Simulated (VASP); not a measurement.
# ZrGa (F-43m) in VASP: notebook, part 2 of 2

VASP 6.6.1.

## 3. Relaxation of cell and atoms, PBE

The input, INCAR:

```
SYSTEM = ZrGa
ALGO = Normal
EDIFF = 1E-7
EDIFFG = -0.01
ENCUT = 600
GGA = PE
IBRION = 2
ISIF = 3
ISMEAR = 0
LASPH = .True.
LCHARG = .False.
LREAL = .False.
LWAVE = .False.
NELM = 100
NSW = 100
PREC = Accurate
SIGMA = 0.1
```

The input, KPOINTS:

```
k-points
0
Gamma
  16 16 16
  0 0 0
```

The input, POSCAR:

```
ZrGa
1.0
    0.0000000000      3.0581907789      3.0581907789
    3.0581907789      0.0000000000      3.0581907789
    3.0581907789      3.0581907789      0.0000000000
Zr Ga
1 1
Direct
    0.0000000000      0.0000000000      0.0000000000
    0.7500000000      0.7500000000      0.7500000000
```

Potentials or basis: VASP PAW PBE potentials, release 64 (Zr_sv, Ga_d).

Launch:

```sh
$ cat potpaw_PBE.64/Zr_sv/POTCAR potpaw_PBE.64/Ga_d/POTCAR > POTCAR
$ mpirun -np 1 vasp_std > vasp.out
```

OUTCAR:

```text
SYSTEM = ZrGa
   EDIFF = 1E-7
   EDIFFG = -0.01
   ENCUT = 600
   GGA = PE
   IBRION = 2
   ISIF = 3
   ISMEAR = 0
   LASPH = .True.
   LREAL = .False.
   NELM = 100
   NSW = 100
   PREC = Accurate

 ion  position               nearest neighbor table
   1  0.000  0.000  0.000-   2 2.65   2 2.65   2 2.65   2 2.65
   2  0.750  0.750  0.750-   1 2.65   1 2.65   1 2.65   1 2.65

  LATTYP: Found a face centered cubic cell.
 ALAT       =     6.1163815578

  Lattice vectors:

 A1 = (   0.0000000000,   3.0581907789,   3.0581907789)
 A2 = (   3.0581907789,   0.0000000000,   3.0581907789)
 A3 = (   3.0581907789,   3.0581907789,   0.0000000000)

Analysis of symmetry for initial positions (statically):
=====================================================================
 Subroutine PRICEL returns:
 Original cell was already a primitive cell.

 Routine SETGRP: Setting up the symmetry group for a
 face centered cubic supercell.

 Subroutine GETGRP returns: Found 24 space group operations
 (whereof 24 operations were pure point group operations)
 out of a pool of 48 trial point group operations.

The static configuration has the point symmetry T_d .

Analysis of symmetry for dynamics (positions and initial velocities):
=====================================================================
 Subroutine PRICEL returns:
 Original cell was already a primitive cell.

 Routine SETGRP: Setting up the symmetry group for a
 face centered cubic supercell.

 Subroutine GETGRP returns: Found 24 space group operations
 (whereof 24 operations were pure point group operations)
 out of a pool of 48 trial point group operations.

The dynamic configuration has the point symmetry T_d .

[... 167 lines left out ...]

 POSITION                                       TOTAL-FORCE (eV/Angst)
 -----------------------------------------------------------------------------------
      0.00000      0.00000      0.00000         0.000000      0.000000      0.000000
      4.58729      4.58729      4.58729        -0.000000     -0.000000     -0.000000
 -----------------------------------------------------------------------------------
    total drift:                                0.000000      0.000000      0.000000

  FREE ENERGIE OF THE ION-ELECTRON SYSTEM (eV)
  ---------------------------------------------------
  free  energy   TOTEN  =        -9.8398865726 eV

  energy  without entropy=       -9.8293507914  energy(sigma->0) =       -9.83461868

--------------------------------------- Ionic step        2  -------------------------------------------

 number of electron      25.0000004 magnetization

 Free energy of the ion-electron system (eV)
  ---------------------------------------------------
  ext. energy  EPLUGINS =         0.00000000
  ---------------------------------------------------
  free energy    TOTEN  =        -9.83993108 eV

  energy without entropy =       -9.82936329  energy(sigma->0) =       -9.83464719

 E-fermi :   4.0111     XC(G=0):  -9.3646

 val. band max:        3.9955332918   @ k =  -0.4375   0.2500   0.0625
 cond. band min:       4.0121591306   @ k =  -0.3750   0.2500   0.0000
 fundamental gap:      0.0166258388
 Fermi energy:         4.0111278833

 k-point     1 :       0.0000    0.0000    0.0000
  band No.  band energies     occupation
      1     -45.1018      2.00000
      2     -23.1213      2.00000
      3     -23.1213      2.00000
      4     -23.1213      2.00000
      5     -10.0636      2.00000
      6     -10.0636      2.00000
[... 433 lines left out ...]
      3     -23.1226      2.00000
      4     -23.1217      2.00000
      5     -10.0666      2.00000
      6     -10.0665      2.00000
[... 8 lines left out ...]
     15       5.5472      0.00000
     16       8.9973      0.00000

 [... further k-points ...]

------------------------ aborting loop because EDIFF is reached ----------------------------------------

  FORCE on cell =-STRESS in cart. coord.  units (eV):
  Direction    XX          YY          ZZ          XY          YZ          ZX
  --------------------------------------------------------------------------------------
  -------------------------------------------------------------------------------------
  Total       -0.0148070     -0.0148070     -0.0148070      0.0000000      0.0000000      0.0000000
  in kB       -0.4134225     -0.4134225     -0.4134225      0.0000000      0.0000000      0.0000000
  external PRESSURE =      -0.4134225 kB  Pullay stress =       0.0000000 kB

 VOLUME and BASIS-vectors are now :
 -----------------------------------------------------------------------------
  energy-cutoff  :      600.00
  volume of cell :       57.38
      direct lattice vectors                 reciprocal lattice vectors
     0.000000000  3.061387265  3.061387265    -0.163324649  0.163324649  0.163324649
     3.061387265  0.000000000  3.061387265     0.163324649 -0.163324649  0.163324649
     3.061387265  3.061387265  0.000000000     0.163324649  0.163324649 -0.163324649

 POSITION                                       TOTAL-FORCE (eV/Angst)
 -----------------------------------------------------------------------------------
      0.00000      0.00000      0.00000         0.000000      0.000000      0.000000
      4.59208      4.59208      4.59208        -0.000000     -0.000000     -0.000000
 -----------------------------------------------------------------------------------
    total drift:                                0.000000      0.000000      0.000000

  FREE ENERGIE OF THE ION-ELECTRON SYSTEM (eV)
  ---------------------------------------------------
  free  energy   TOTEN  =        -9.8399310842 eV

  energy  without entropy=       -9.8293632894  energy(sigma->0) =       -9.83464719

 reached required accuracy - stopping structural energy minimisation
```

OSZICAR:

```text
N       E                     dE             d eps       ncg     rms          rms(c)
DAV:   1     0.229022536086E+03    0.22902E+03   -0.14013E+04  4640   0.234E+03
DAV:   2     0.724091233816E+01   -0.22178E+03   -0.21968E+03  4968   0.486E+02
DAV:   3    -0.961712756233E+01   -0.16858E+02   -0.16576E+02  6304   0.124E+02
DAV:   4    -0.106116223012E+02   -0.99449E+00   -0.99260E+00  7696   0.226E+01
[... 16 lines left out ...]
DAV:   5    -0.983993358555E+01    0.69343E-05   -0.49111E-05  8744   0.413E-02    0.175E-02
DAV:   6    -0.983993180200E+01    0.17835E-05   -0.44920E-06  5512   0.254E-02    0.434E-03
DAV:   7    -0.983993131902E+01    0.48298E-06   -0.59412E-07  5472   0.561E-03    0.162E-03
DAV:   8    -0.983993109387E+01    0.22515E-06   -0.10239E-07  2968   0.434E-03    0.141E-04
DAV:   9    -0.983993108424E+01    0.96275E-08   -0.19535E-08  2400   0.180E-03
   2 F= -.98399311E+01 E0= -.98346472E+01  d E =-.445117E-04
```

CONTCAR:

```text
ZrGa
   1.00000000000000
     0.0000000000000000    3.0613872646182632    3.0613872646182632
     3.0613872646182632    0.0000000000000000    3.0613872646182632
     3.0613872646182632    3.0613872646182632    0.0000000000000000
  Zr              Ga
     1     1
Direct
     0.0000000000000000    0.0000000000000000    0.0000000000000000
     0.7500000000000000    0.7500000000000000    0.7500000000000000

  0.00000000E+00  0.00000000E+00  0.00000000E+00
  0.00000000E+00  0.00000000E+00  0.00000000E+00
```

Wall time 3.6 min (1 thread of Intel Xeon Platinum 8488C (Sapphire Rapids), shared host); peak memory 0.34 GiB.

Results:

```
Free energy                           : -9.8399 eV
Relaxed volume                        : 28.69 Å³/atom
Relaxed cell                          : a = 4.329 Å, b = 4.329 Å, c = 4.329 Å, α = 60.00°, β = 60.00°, γ = 60.00°
Space group after relaxing (to 0.1 Å) : F-43m (No. 216)
Energy gained by relaxing             : 0.0 meV/atom
Ionic steps                           : 2
Pressure after relaxing               : 0.0 GPa
Band gap on the k mesh                : zero (an odd number of electrons rules out a gap without spin polarisation)
```

Final structure:
```
CELL_PARAMETERS angstrom
0.00000 3.06139 3.06139
3.06139 0.00000 3.06139
3.06139 3.06139 0.00000
ATOMIC_POSITIONS crystal
Zr 0.00000 0.00000 0.00000
Ga 0.75000 0.75000 0.75000
```

## 4. Single point, PBE

This run uses another cell than the first one, of 20.87 Å³/atom.

The input, INCAR:

```
ALGO = Normal ; EDIFF = 1E-6
ENCUT = 520 ; GGA = PE
ISIF = 2 ; ISMEAR = 0
LASPH = True ; LCHARG = False
LREAL = False ; LWAVE = False
NBANDS = 20 ; NELM = 100
PREC = Accurate ; SIGMA = 0.1
```

The input, KPOINTS:

```
k-points
0
Gamma
  6 6 6
```

The input, POSCAR:

```
ZrGa
1.0
    0.0000000000      2.7531458500      2.7531458500
    2.7531458500      0.0000000000      2.7531458500
    2.7531458500      2.7531458500      0.0000000000
Zr Ga
1 1
Direct
    0.0000000000      0.0000000000      0.0000000000
    0.2500000000      0.2500000000      0.2500000000
```

Launch:

```sh
$ cat potpaw_PBE.64/Zr_sv/POTCAR potpaw_PBE.64/Ga_d/POTCAR > POTCAR
$ mpirun -np 1 vasp_std > vasp.out
```

Wall time 13 s (1 thread of Intel Xeon Platinum 8488C (Sapphire Rapids), shared host); peak memory 0.17 GiB.

Results (log left out):

```yaml
Free_energy: -8.6891 eV
Pressure: 30.7 GPa
Band_gap_on_the_k_mesh: zero (an odd number of electrons rules out a gap without spin polarisation)
```

Levels at points of the mesh, in eV from the Fermi level:
```tsv
k point	band 11	band 12	band 13	band 14	band 15	band 16
(0.00, 0.00, 0.00)	-1.16	-1.16	-1.16	1.99	1.99	6.17
(0.50, 0.00, 0.00)	-2.17	-0.73	-0.73	2.63	2.63	3.38
(0.50, 0.50, 0.00)	-3.17	0.14	1.43	1.43	2.84	3.79
```

Caveat: the cell stands under pressure.

## 5. Overview

| task | cell | k mesh | cutoff (eV) | gap on the mesh (eV) | pressure (GPa) |
| --- | --- | --- | --- | --- | --- |
| single point | a = 4.325 Å, angles 60.0°, 2 atoms | 16 × 16 × 16 | 520 | none | 0.1 |
| relaxation of cell and atoms | relaxed from a = 4.325 Å, angles 60.0°, 2 atoms | 16 × 16 × 16 | 600 | none | 0.0 |
| single point | a = 3.894 Å, angles 60.0°, 2 atoms | 6 × 6 × 6 | 520 | none | 30.7 |

Alike in all rows: level PBE; potentials or basis VASP PAW PBE potentials, release 64 (Zr_sv, Ga_d); no spin polarisation; smearing gaussian 0.1 eV.

Caveats: the cell stands under pressure (at least some runs).

Absolute energies hang on the potentials; compare differences alone.
